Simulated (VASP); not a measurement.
The cell holds one WS₂ (2H layered) bilayer, with vacuum along c. Ionisation potential and electron affinity count from the cell's own band edges, surface states included.

Here is the system:

```
WS2
1.0
    3.14608     0.00000     0.00000
   -1.57304     2.72459     0.00000
    0.00000     0.00000    25.98665
W S
2 4
Cartesian
  1.57304   0.90819   9.82964
  0.00000   1.81639  16.15702
  0.00000   1.81639  11.39794
  0.00000   1.81639   8.26249
  1.57304   0.90819  17.72416
  1.57304   0.90819  14.58872
```

These are PBEsol GGA, VASP's PBE PAW potentials (set 64) (plane waves; VASP 6.6.1) values and carry that method's errors. PBEsol lacks long-range dispersion, which holds the layers together, so the energy to cut the bilayer from the bulk comes out far too low. Numerical set-up: 400 eV cut-off, 12×12×1 Γ-centred mesh, Gaussian smearing of 0.050 eV, potentials W_sv S.

```json
{
 "energy_to_cut_it_from_the_bulk_per_area": "3.5 meV/Å²",
 "ionisation_potential": "5.42 eV",
 "electron_affinity": "3.89 eV"
}
```

The cell is a sheet with vacuum, built from WS2 (2H layered).
